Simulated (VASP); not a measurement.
# LuBRh3 (Pm-3m) in VASP: notebook, part 2 of 2

VASP 6.6.1. The steps go on from the part before.

### Step 4. Single point, PBEsol

This run uses another cell than the first one, of 14.28 Å³/atom.

Contents of INCAR:

```
ALGO = Normal
EDIFF = 1E-7
ENCUT = 520
GGA = PS
ISIF = 2
ISMEAR = -1
LASPH = True
LCHARG = True
LELF = True
LREAL = False
LVHAR = True
LWAVE = False
NBANDS = 44
NELM = 100
PREC = Accurate
SIGMA = 0.1
```

Contents of KPOINTS:

```
k-points
0
Gamma
  4 4 4
```

Contents of POSCAR:

```
LuBRh3
1.0
    4.1482639892      0.0000000000      0.0000000000
    0.0000000000      4.1482639892      0.0000000000
    0.0000000000      0.0000000000      4.1482639892
Lu B Rh
1 1 3
Direct
    0.0000000000      0.0000000000      0.0000000000
    0.5000000000      0.5000000000      0.5000000000
    0.5000000000      0.5000000000      0.0000000000
    0.0000000000      0.5000000000      0.5000000000
    0.5000000000      0.0000000000      0.5000000000
```

Potentials or basis: VASP PAW PBE potentials, release 64 (Lu, B, Rh_pv).

Started as:

```
$ cat potpaw_PBE.64/Lu/POTCAR potpaw_PBE.64/B/POTCAR potpaw_PBE.64/Rh_pv/POTCAR > POTCAR
$ mpirun -np 1 vasp_std > vasp.out
```

OUTCAR:

```text
EDIFF = 1E-7
   ENCUT = 520
   GGA = PS
   ISIF = 2
   ISMEAR = -1
   LASPH = True
   LREAL = False
   NELM = 100
   PREC = Accurate

 ion  position               nearest neighbor table
   1  0.000  0.000  0.000-   3 2.93   4 2.93   5 2.93   4 2.93   5 2.93   3 2.93   4 2.93   4 2.93
                             3 2.93   5 2.93   5 2.93   3 2.93
   2  0.500  0.500  0.500-   3 2.07   4 2.07   5 2.07   3 2.07   5 2.07   4 2.07
   3  0.500  0.500  0.000-   2 2.07   2 2.07   4 2.93   5 2.93   1 2.93   4 2.93   5 2.93   1 2.93
                             5 2.93   5 2.93   1 2.93   4 2.93   4 2.93   1 2.93
   4  0.000  0.500  0.500-   2 2.07   2 2.07   3 2.93   5 2.93   1 2.93   3 2.93   1 2.93   5 2.93
                             1 2.93   1 2.93   3 2.93   5 2.93   3 2.93   5 2.93
   5  0.500  0.000  0.500-   2 2.07   2 2.07   3 2.93   4 2.93   1 2.93   3 2.93   1 2.93   3 2.93
                             4 2.93   3 2.93   1 2.93   4 2.93   1 2.93   4 2.93

  LATTYP: Found a simple cubic cell.
 ALAT       =     4.1482639892

  Lattice vectors:

 A1 = (   4.1482639892,   0.0000000000,   0.0000000000)
 A2 = (   0.0000000000,   4.1482639892,   0.0000000000)
 A3 = (   0.0000000000,   0.0000000000,   4.1482639892)

Analysis of symmetry for initial positions (statically):
=====================================================================
 Subroutine PRICEL returns:
 Original cell was already a primitive cell.

 Routine SETGRP: Setting up the symmetry group for a
 simple cubic supercell.

 Subroutine GETGRP returns: Found 48 space group operations
 (whereof 48 operations were pure point group operations)
 out of a pool of 48 trial point group operations.

The static configuration has the point symmetry O_h .

Analysis of symmetry for dynamics (positions and initial velocities):
=====================================================================
 Subroutine PRICEL returns:
 Original cell was already a primitive cell.

 Routine SETGRP: Setting up the symmetry group for a
 simple cubic supercell.

 Subroutine GETGRP returns: Found 48 space group operations
 (whereof 48 operations were pure point group operations)
 out of a pool of 48 trial point group operations.

The dynamic configuration has the point symmetry O_h .

 Subroutine INISYM returns: Found 48 space group operations
 (whereof 48 operations are pure point group operations),
 and found     1 'primitive' translations

----------------------------------------------------------------------------------------

                                     Primitive cell

  volume of cell :      71.3837

  direct lattice vectors                    reciprocal lattice vectors
     4.148263989  0.000000000  0.000000000     0.241064697  0.000000000  0.000000000
     0.000000000  4.148263989  0.000000000     0.000000000  0.241064697  0.000000000
     0.000000000  0.000000000  4.148263989     0.000000000  0.000000000  0.241064697

  length of vectors
     4.148263989  4.148263989  4.148263989     0.241064697  0.241064697  0.241064697

  position of ions in fractional coordinates (direct lattice)
     0.000000000  0.000000000  0.000000000
     0.500000000  0.500000000  0.500000000
     0.500000000  0.500000000  0.000000000
     0.000000000  0.500000000  0.500000000
     0.500000000  0.000000000  0.500000000

  ion indices of the primitive-cell ions
[... 37 lines left out ...]
  0.500000  0.000000  0.000000      3.000000
  0.250000  0.250000  0.000000     12.000000
  0.500000  0.250000  0.000000     12.000000
  0.500000  0.500000  0.000000      3.000000
  0.250000  0.250000  0.250000      8.000000
  0.500000  0.250000  0.250000     12.000000
  0.500000  0.500000  0.250000      6.000000
  0.500000  0.500000  0.500000      1.000000
   k-points           NKPTS =     10   k-points in BZ     NKDIM =     10   number of bands    NBANDS=     44
   number of dos      NEDOS =    301   number of ions     NIONS =      5
   total plane-waves  NPLWV =  32768
   dimension x,y,z NGX =    32 NGY =   32 NGZ =   32
   dimension x,y,z NGXF=    64 NGYF=   64 NGZF=   64
   ions per type =               1   1   3
   NGX,Y,Z   is equivalent  to a cutoff of  12.82, 12.82, 12.82 a.u.
   NGXF,Y,Z  is equivalent  to a cutoff of  25.65, 25.65, 25.65 a.u.
 SYSTEM =  unknown system
   PREC   = accura    normal or accurate (medium, high low for compatibility)
   ISTART =      0    job   : 0-new  1-cont  2-samecut
   ICHARG =      2    charge: 1-file 2-atom 10-const
   ISPIN  =      1    spin polarized calculation?
   LNONCOLLINEAR =      F non collinear calculations
   LSORBIT =      F    spin-orbit coupling
   LASPH  =      T    aspherical Exc in radial PAW
   ENCUT  =  520.0 eV  38.22 Ry    6.18 a.u.   7.71  7.71  7.71*2*pi/ulx,y,z
   NELM   =    100;   NELMIN=  2; NELMDL= -5     # of ELM steps
   EDIFF  = 0.1E-06   stopping-criterion for ELM
   LREAL  =      F    real-space projection
   EDIFFG = 0.1E-05   stopping-criterion for IOM
   NSW    =      0    number of steps for IOM
   IBRION =     -1    ionic relax: 0-MD 1-quasi-New 2-CG
   NFREE  =      0    steps in history (QN), initial steepest desc. (CG)
   ISIF   =      2    stress and relaxation
   ISYM   =      2    0-nonsym 1-usesym 2-fastsym
   POTIM  = 0.5000    time-step for ionic-motion
   TEBEG  =    0.0;   TEEND  =   0.0 temperature during run
   PSTRESS=    0.0 pullay stress
   NELECT =      73.0000    total number of electrons
   NUPDOWN=      -1.0000    fix difference up-down
   EMIN   =  10.00;   EMAX   =-10.00  energy-range for DOS
   EFERMI =   0.00;   METHOD = LEGACY
   ISMEAR =    -1;   SIGMA  =   0.10  broadening in eV -4-tet -1-fermi 0-gaus
   EFERMI_NEDOS =   21; number of points for ismear=-14 and -15
   IALGO  =     38    algorithm
   IMIX   =      4    mixing-type and parameters
     AMIX     =   0.40;   BMIX     =  1.00
     AMIX_MAG =   1.60;   BMIX_MAG =  1.00
  volume/ion in A,a.u.               =      14.28        96.34
  Fermi-wavevector in a.u.,A,eV,Ry     =   1.649362  3.116843 37.013235  2.720396
  Thomas-Fermi vector in A             =   2.738495
   LORBIT       =      0    0 simple, 1 ext, 2 COOP (PROOUT), +10 PAW based schemes
   GGA     = PS    functional components
   LHFCALC =     F    Hartree Fock is set to
   AEXX    =    0.0000 exact exchange contribution
   IVDW    =     0    specifies the selected vdW correction
   LEPSILON=     F    determine dielectric tensor
   LRPA    =     F    only Hartree local field effects (RPA)
 non-spin polarized calculation
  energy-cutoff  :      520.00
  volume of cell :       71.38
 maximum number of plane-waves:      1936
 NGX is ok and might be reduce to    32
   NGX = 15   NGY = 15   NGZ = 15

 number of electron      73.0000027 magnetization

 Free energy of the ion-electron system (eV)
  ---------------------------------------------------
  ext. energy  EPLUGINS =         0.00000000
  ---------------------------------------------------
  free energy    TOTEN  =       -40.41708042 eV

  energy without entropy =      -40.33045296  energy(sigma->0) =      -40.37376669

 E-fermi :   7.9370     XC(G=0): -13.2457

 val. band max:        7.8847256668   @ k =   0.5000   0.2500   0.2500
 cond. band min:       7.9859216988   @ k =   0.5000   0.5000   0.2500
 fundamental gap:      0.1011960320
 Fermi energy:         7.9370293807

 k-point     1 :       0.0000    0.0000    0.0000
  band No.  band energies     occupation
      1     -47.2596      2.00000
      2     -38.4827      2.00000
      3     -38.4827      2.00000
      4     -38.4827      2.00000
      5     -37.9638      2.00000
      6     -37.9638      2.00000
[... 459 lines left out ...]
     43      14.0961      0.00000
     44      14.0961      0.00000

------------------------ aborting loop because EDIFF is reached ----------------------------------------

  FORCE on cell =-STRESS in cart. coord.  units (eV):
  Direction    XX          YY          ZZ          XY          YZ          ZX
  --------------------------------------------------------------------------------------
  -------------------------------------------------------------------------------------
  Total       -1.6453387     -1.6453387     -1.6453387     -0.0000000     -0.0000000      0.0000000
  in kB      -36.9289320    -36.9289320    -36.9289320     -0.0000000     -0.0000000      0.0000000
  external PRESSURE =     -36.9289320 kB  Pullay stress =       0.0000000 kB

 VOLUME and BASIS-vectors are now :
 -----------------------------------------------------------------------------
  energy-cutoff  :      520.00
  volume of cell :       71.38
      direct lattice vectors                 reciprocal lattice vectors
     4.148263989  0.000000000  0.000000000     0.241064697  0.000000000  0.000000000
     0.000000000  4.148263989  0.000000000     0.000000000  0.241064697  0.000000000
     0.000000000  0.000000000  4.148263989     0.000000000  0.000000000  0.241064697

 POSITION                                       TOTAL-FORCE (eV/Angst)
 -----------------------------------------------------------------------------------
      0.00000      0.00000      0.00000         0.000000      0.000000      0.000000
      2.07413      2.07413      2.07413         0.000000      0.000000      0.000000
      2.07413      2.07413      0.00000         0.000000      0.000000      0.000000
      0.00000      2.07413      2.07413         0.000000      0.000000      0.000000
      2.07413      0.00000      2.07413         0.000000      0.000000      0.000000
 -----------------------------------------------------------------------------------
    total drift:                                0.000000     -0.000000     -0.000000

  FREE ENERGIE OF THE ION-ELECTRON SYSTEM (eV)
  ---------------------------------------------------
  free  energy   TOTEN  =       -40.4170804197 eV

  energy  without entropy=      -40.3304529608  energy(sigma->0) =      -40.37376669
```

OSZICAR:

```text
N       E                     dE             d eps       ncg     rms          rms(c)
DAV:   1     0.760676582455E+03    0.76068E+03   -0.38032E+04  1340   0.469E+03
DAV:   2     0.332117158051E+02   -0.72746E+03   -0.70531E+03  1080   0.896E+02
DAV:   3    -0.389691623975E+02   -0.72181E+02   -0.68536E+02   936   0.171E+02
DAV:   4    -0.435642657039E+02   -0.45951E+01   -0.45069E+01  1272   0.400E+01
DAV:   5    -0.437553982415E+02   -0.19113E+00   -0.19060E+00  1296   0.652E+00    0.231E+01
DAV:   6    -0.409498393946E+02    0.28056E+01   -0.21057E+01  1056   0.312E+01    0.576E+00
DAV:   7    -0.404393365582E+02    0.51050E+00   -0.26040E+00  1244   0.451E+01    0.396E+00
DAV:   8    -0.404282935653E+02    0.11043E-01   -0.47885E-01  1144   0.390E+00    0.179E+00
DAV:   9    -0.404175785468E+02    0.10715E-01   -0.62415E-02  1312   0.248E+00    0.295E-01
DAV:  10    -0.404180930745E+02   -0.51453E-03   -0.17104E-02  1232   0.185E+00    0.299E-01
DAV:  11    -0.404170935886E+02    0.99949E-03   -0.50950E-03  1268   0.131E+00    0.626E-02
DAV:  12    -0.404170901471E+02    0.34415E-05   -0.22500E-04  1300   0.201E-01    0.250E-02
DAV:  13    -0.404170802589E+02    0.98881E-05   -0.51227E-05  1252   0.110E-01    0.537E-03
DAV:  14    -0.404170807104E+02   -0.45147E-06   -0.81326E-06  1316   0.501E-02    0.393E-03
DAV:  15    -0.404170803906E+02    0.31985E-06   -0.67948E-07  1132   0.166E-02    0.590E-04
DAV:  16    -0.404170804197E+02   -0.29186E-07   -0.10806E-07   608   0.177E-03
   1 F= -.40417080E+02 E0= -.40373767E+02  d E =-.866275E-01
```

Run time: 35 s. Hardware: 1 thread of Intel Xeon Platinum 8259CL at 2.50GHz (Skylake/Cascade Lake), shared host; peak memory 0.19 GiB.

Results:

```
Free energy            : -40.4171 eV
Pressure               : -3.7 GPa
Band gap on the k mesh : zero (an odd number of electrons rules out a gap without spin polarisation)
```

Caveat: the k points lie up to 0.38 Å⁻¹ apart, too coarse for converged energies and pressures of a metal; the PAW data sets were made with another functional, which shifts forces and pressure a little; spin-orbit coupling is left out, which moves the levels of the heavy elements.

### Step 5. Overview

```csv
cell,gap on the mesh (eV),pressure (GPa)
"a = 4.093 Å, 5 atoms",none,4.9
"a = 4.121 Å, 5 atoms",none,0.4
"a = 4.148 Å, 5 atoms",none,-3.7
```

Alike in all rows: task single point; level PBEsol; potentials or basis VASP PAW PBE potentials, release 64 (Lu, B, Rh_pv); no spin polarisation; k mesh 4 × 4 × 4; cutoff (eV) 520; smearing fermi-dirac 0.1 eV.

Caveats: all runs use coarse meshes; the PAW data sets were made with another functional, which shifts forces and pressure a little; spin-orbit coupling is left out, which moves the levels of the heavy elements.

Absolute energies hang on the potentials; compare differences alone.

The gap in the log of VASP goes by the Fermi energy; the results here count the filled bands.